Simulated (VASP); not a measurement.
# Mo16H in VASP: single point with PBE+D3(BJ)

Aim: the single point of Mo16H with PBE+D3(BJ).

All numbers are computed with VASP 6.6.1; they aren't measurements. Logs are shortened: lines on timing, memory, paths and dates and some standing lists are left out, and cuts for length are marked.

### Step 1. The cell of the first run

The cell holds a slab with vacuum, 17 atoms: a = 6.300 Å, b = 5.456 Å, c = 23.182 Å, α = 90.00°, β = 90.00°, γ = 54.74°.

### Step 2. Single point, PBE+D3(BJ)

INCAR

```
SYSTEM = Mo16H
  ALGO = Normal
  EDIFF = 1E-6
  ENCUT = 400
  GGA = PE
  GGA_COMPAT = .FALSE.
  ISIF = 2
  ISMEAR = 1
  IVDW = 12
  LASPH = .TRUE.
  LCHARG = .FALSE.
  LREAL = .FALSE.
  LWAVE = .FALSE.
  NBANDS = 126
  NELM = 120
  NELMDL = -8
  PREC = Accurate
  SIGMA = 0.1
```

KPOINTS

```
k-points
0
G
  1 2 1
  0 0 0
```

POSCAR

```
Mo16H
1.0
    6.3000000000      0.0000000000      0.0000000000
    3.1500000000      4.4547727215      0.0000000000
    0.0000000000      0.0000000000     23.1821590822
Mo H
16 1
Direct
    0.7500000000      0.5000000000      0.1078415500
    0.2500000000      0.5000000000      0.1078415500
    0.7500000000      0.0000000000      0.1078415500
    0.2500000000      0.0000000000      0.1078415500
    0.0000000000      0.0000000000      0.2039234700
    0.5000000000      0.0000000000      0.2039234700
    0.0000000000      0.5000000000      0.2039234700
    0.5000000000      0.5000000000      0.2039234700
    0.7505421000      0.5000323200      0.2996347900
    0.2499477000      0.4994071900      0.2996564900
    0.7511601700     -0.0024855500      0.2990824300
    0.2499596900     -0.0000605200      0.2995690700
    0.0012589800     -0.0049797900      0.3925990800
    0.5023402000     -0.0064228200      0.3927244100
   -0.0004953200      0.5028171400      0.3923762000
    0.5021907800      0.4980941800      0.3907754200
    0.1764275100      0.1458672500      0.4397094000
```

Potentials or basis: VASP PAW PBE potentials, release 64 (Mo_sv, H).

On the command line:

```
> cat potpaw_PBE.64/Mo_sv/POTCAR potpaw_PBE.64/H/POTCAR > POTCAR
> mpirun -np 1 vasp_std > vasp.out
```

OUTCAR:

```text
SYSTEM = Mo16H
   EDIFF = 1E-6
   ENCUT = 400
   GGA = PE
   ISIF = 2
   ISMEAR = 1
   IVDW = 12
   LASPH = .TRUE.
   LREAL = .FALSE.
   NELM = 120
   NELMDL = -8
   PREC = Accurate
 IVDW          = 12

 ion  position               nearest neighbor table
   1  0.750  0.500  0.108-   7 2.73   8 2.73   3 2.73   3 2.73   4 2.73   4 2.73   5 3.15   6 3.15
                             2 3.15   2 3.15
   2  0.250  0.500  0.108-   7 2.73   8 2.73   4 2.73   3 2.73   4 2.73   3 2.73   6 3.15   5 3.15
                             1 3.15   1 3.15
   3  0.750  0.000  0.108-   5 2.73   6 2.73   1 2.73   1 2.73   2 2.73   2 2.73   7 3.15   8 3.15
                             4 3.15   4 3.15
   4  0.250  0.000  0.108-   5 2.73   6 2.73   2 2.73   1 2.73   2 2.73   1 2.73   8 3.15   7 3.15
                             3 3.15   3 3.15
   5  0.000  0.000  0.204-  11 2.71  12 2.72   3 2.73   4 2.73   7 2.73   7 2.73   8 2.73   8 2.73
                             9 3.14  10 3.15   1 3.15   2 3.15   6 3.15   6 3.15
   6  0.500  0.000  0.204-  11 2.71  12 2.72   3 2.73   4 2.73   8 2.73   7 2.73   8 2.73   7 2.73
                            10 3.14   9 3.14   1 3.15   2 3.15   5 3.15   5 3.15
   7  0.000  0.500  0.204-   9 2.72  10 2.72   1 2.73   2 2.73   5 2.73   5 2.73   6 2.73   6 2.73
                            11 3.13  12 3.14   3 3.15   4 3.15   8 3.15   8 3.15
   8  0.500  0.500  0.204-  10 2.72   9 2.72   1 2.73   2 2.73   6 2.73   5 2.73   6 2.73   5 2.73
                            12 3.14  11 3.14   4 3.15   3 3.15   7 3.15   7 3.15
   9  0.751  0.500  0.300-  16 2.63  15 2.67  11 2.72   7 2.72   8 2.72  12 2.73  12 2.73  11 2.74
                            14 3.08  13 3.12   6 3.14   5 3.14  10 3.14  10 3.16
  10  0.250  0.499  0.300-  16 2.64  15 2.66   7 2.72  11 2.72   8 2.72  12 2.73  12 2.73  11 2.74
                            13 3.08  14 3.12   6 3.14   9 3.14   5 3.15   9 3.16
  11  0.751  0.998  0.299-  13 2.68  14 2.68   6 2.71   5 2.71   9 2.72  10 2.72  10 2.74   9 2.74
                            16 3.08  15 3.09   7 3.13   8 3.14  12 3.15  12 3.15
  12  0.250  1.000  0.300-  14 2.67  13 2.67   5 2.72   6 2.72  10 2.73   9 2.73   9 2.73  10 2.73
                            16 3.08  15 3.11   8 3.14   7 3.14  11 3.15  11 3.15
  13  0.001  0.995  0.393-  17 2.03  12 2.67  11 2.68  15 2.69  16 2.73  16 2.73  15 2.76  10 3.08
                             9 3.12  14 3.15  14 3.15
  14  0.502  0.994  0.393-  17 2.03  12 2.67  11 2.68  15 2.70  16 2.70  16 2.75  15 2.76   9 3.08
                            10 3.12  13 3.15  13 3.15
  15  1.000  0.503  0.392-  17 1.93  10 2.66   9 2.67  13 2.69  14 2.70  14 2.76  13 2.76  11 3.09
                            12 3.11  16 3.15  16 3.15
  16  0.502  0.498  0.391-   9 2.63  10 2.64  14 2.70  13 2.73  13 2.73  14 2.75  12 3.08  11 3.08
                            15 3.15  15 3.15
  17  0.176  0.146  0.440-  15 1.93  14 2.03  13 2.03

  LATTYP: Found a base centered orthorhombic cell.
 ALAT       =     6.3000000000
 B/A-ratio  =     1.4142135624
 C/A-ratio  =     3.6797077908

  Lattice vectors:

 A1 = (   3.1500000000,  -4.4547727215,   0.0000000000)
 A2 = (   3.1500000000,   4.4547727215,   0.0000000000)
 A3 = (   0.0000000000,   0.0000000000,  23.1821590822)

Analysis of symmetry for initial positions (statically):
=====================================================================
 Subroutine PRICEL returns:
[... 158 lines left out ...]
   IVDW    =    12    specifies the selected vdW correction
   LEPSILON=     F    determine dielectric tensor
   LRPA    =     F    only Hartree local field effects (RPA)
 non-spin polarized calculation
 Methfessel and Paxton  Order N= 1 SIGMA  =   0.10
  energy-cutoff  :      400.00
  volume of cell :      650.61
 maximum number of plane-waves:     11860
 NGX is ok and might be reduce to    42
   NGX = 21   NGY = 17   NGZ = 75

 number of electron     225.0000009 magnetization

 Free energy of the ion-electron system (eV)
  ---------------------------------------------------
  ext. energy  EPLUGINS =         0.00000000
  ---------------------------------------------------
  free energy    TOTEN  =      -166.13420483 eV

  energy without entropy =     -166.13295076  energy(sigma->0) =     -166.13378681

 E-fermi :   2.2695     XC(G=0):  -6.0710

 val. band max:        2.2413260075   @ k =   0.0000   0.5000   0.0000
 cond. band min:       2.2839551611   @ k =   0.0000   0.5000   0.0000
 fundamental gap:      0.0426291537
 Fermi energy:         2.2694926935

 k-point     1 :       0.0000    0.0000    0.0000
  band No.  band energies     occupation
      1     -59.1938      2.00000
      2     -59.0687      2.00000
      3     -58.9904      2.00000
      4     -58.9836      2.00000
      5     -58.9615      2.00000
      6     -58.9566      2.00000
[... 116 lines left out ...]
    123       3.6100     -0.00000
    124       3.6657     -0.00000

 k-point     2 :       0.0000    0.5000    0.0000
  band No.  band energies     occupation
      1     -59.0736      2.00000
      2     -59.0649      2.00000
      3     -58.9994      2.00000
      4     -58.9764      2.00000
      5     -58.9742      2.00000
      6     -58.9624      2.00000
[... 116 lines left out ...]
    123       2.4866     -0.00885
    124       2.5081     -0.00379
 [bands above 124 left out]

------------------------ aborting loop because EDIFF is reached ----------------------------------------

 Edisp (eV)   -8.54939

 E8    (eV) :    -4.1554

  FORCE on cell =-STRESS in cart. coord.  units (eV):
  Direction    XX          YY          ZZ          XY          YZ          ZX
  --------------------------------------------------------------------------------------
  -------------------------------------------------------------------------------------
  Total     -20.93737    -3.87754   -17.19499     0.00202     0.22890    -0.03719
  in kB     -51.55998    -9.54877   -42.34407     0.00496     0.56370    -0.09159
  external pressure =      -34.48 kB  Pullay stress =        0.00 kB

 VOLUME and BASIS-vectors are now :
 -----------------------------------------------------------------------------
  energy-cutoff  :      400.00
  volume of cell :      650.61
      direct lattice vectors                 reciprocal lattice vectors
     6.300000000  0.000000000  0.000000000     0.158730159 -0.112239172  0.000000000
     3.150000000  4.454772722  0.000000000     0.000000000  0.224478343  0.000000000
     0.000000000  0.000000000 23.182159082     0.000000000  0.000000000  0.043136621

 POSITION                                       TOTAL-FORCE (eV/Angst)
 -----------------------------------------------------------------------------------
      6.30000      2.22739      2.50000         0.022516      0.066565      1.041342
      3.15000      2.22739      2.50000        -0.117434      0.068240      1.069573
      4.72500      0.00000      2.50000         0.048825     -0.162485      0.722343
      1.57500      0.00000      2.50000         0.045850     -0.012114      1.177552
      0.00000      0.00000      4.72739         0.067162     -0.070003     -0.593721
      3.15000      0.00000      4.72739         0.041794     -0.112994     -0.590392
[... 9 lines left out ...]
      4.73280      2.21890      9.05902         0.196803      0.234644     -0.299117
      1.57098      0.64981     10.19341        -0.002246      0.132430      0.253604
 -----------------------------------------------------------------------------------
    total drift:                                0.000839      0.000041     -0.000022

  FREE ENERGIE OF THE ION-ELECTRON SYSTEM (eV)
  ---------------------------------------------------
  free  energy   TOTEN  =      -174.6835947027 eV

  energy  without entropy=     -174.6823406309  energy(sigma->0) =     -174.68317668
```

OSZICAR:

```text
N       E                     dE             d eps       ncg     rms          rms(c)
DAV:   1     0.218682322101E+04    0.21868E+04   -0.13245E+05   680   0.135E+03
DAV:   2    -0.717604543184E+02   -0.22586E+04   -0.22177E+04   556   0.454E+02
DAV:   3    -0.171408482873E+03   -0.99648E+02   -0.96117E+02   696   0.748E+01
[... 33 lines left out ...]
DAV:  37    -0.166134178140E+03   -0.21889E-04    0.12407E-06   336   0.166E-03    0.173E-03
DAV:  38    -0.166134193703E+03   -0.15563E-04    0.73947E-07   328   0.141E-03    0.131E-03
DAV:  39    -0.166134201855E+03   -0.81517E-05    0.47310E-07   336   0.112E-03    0.628E-04
DAV:  40    -0.166134204158E+03   -0.23030E-05    0.36362E-07   320   0.867E-04    0.295E-04
DAV:  41    -0.166134204833E+03   -0.67529E-06    0.26579E-07   312   0.491E-04
   1 F= -.17468359E+03 E0= -.17468318E+03  d E =-.125407E-02
```

stdout:

```text
POSCAR found type information on POSCAR MoH
 POSCAR found :  2 types and      17 ions
 scaLAPACK will be used
 -----------------------------------------------------------------------------
|                                                                             |
|                                                                             |
|     You have a (more or less) 'large supercell' and for larger cells it     |
|     might be more efficient to use real-space projection operators.         |
|     Therefore, try LREAL= Auto in the INCAR file.                           |
|     Mind: For very accurate calculation, you might also keep the            |
|     reciprocal projection scheme (i.e. LREAL=.FALSE.).                      |
|                                                                             |
 -----------------------------------------------------------------------------

 LDA part: xc-table for (Slater+PW92), standard interpolation
 POSCAR, INCAR and KPOINTS ok, starting setup
 FFT: planning ... GRIDC
 FFT: planning ... GRID_SOFT
 FFT: planning ... GRID
 WAVECAR not read
 entering main loop
```

It took 10 min on 1 thread of Intel Xeon 8481C, shared host; peak memory 0.56 GiB.

Results:

```
Free energy                : -174.6836 eV
Largest force              : 1.179 eV/Å
Band gap on the k mesh     : zero (an odd number of electrons rules out a gap without spin polarisation)
Dispersion energy per atom : -0.503 eV
```

Forces on the atoms (eV/Å):
```
Mo   0.023  0.067  1.041
Mo  -0.117  0.068  1.070
Mo   0.049 -0.162  0.722
Mo   0.046 -0.012  1.178
Mo   0.067 -0.070 -0.594
Mo   0.042 -0.113 -0.590
Mo  -0.062  0.077 -0.672
Mo  -0.044  0.166 -0.678
Mo   0.137 -0.108  0.037
Mo   0.072 -0.069  0.045
Mo  -0.102  0.012  0.000
Mo  -0.102  0.120  0.058
Mo  -0.349 -0.368 -0.596
Mo  -0.025 -0.332 -0.658
Mo   0.171  0.357 -0.316
Mo   0.197  0.235 -0.299
H   -0.002  0.132  0.254
```

Levels at points of the mesh, in eV from the Fermi level:
```csv
k point,band 110,band 111,band 112,band 113,band 114,band 115
"(0.00, 0.00, 0.00)",0.46,0.55,0.76,0.79,0.79,0.84
"(0.00, 0.50, 0.00)",-0.95,-0.94,-0.92,-0.86,-0.80,-0.68
```

Caveat: the k points lie up to 1.00 Å⁻¹ apart, too coarse for converged energies and pressures of a metal; there is no dipole correction, which matters where the two faces differ.

The gap in the log of VASP goes by the Fermi energy; the results here count the filled bands.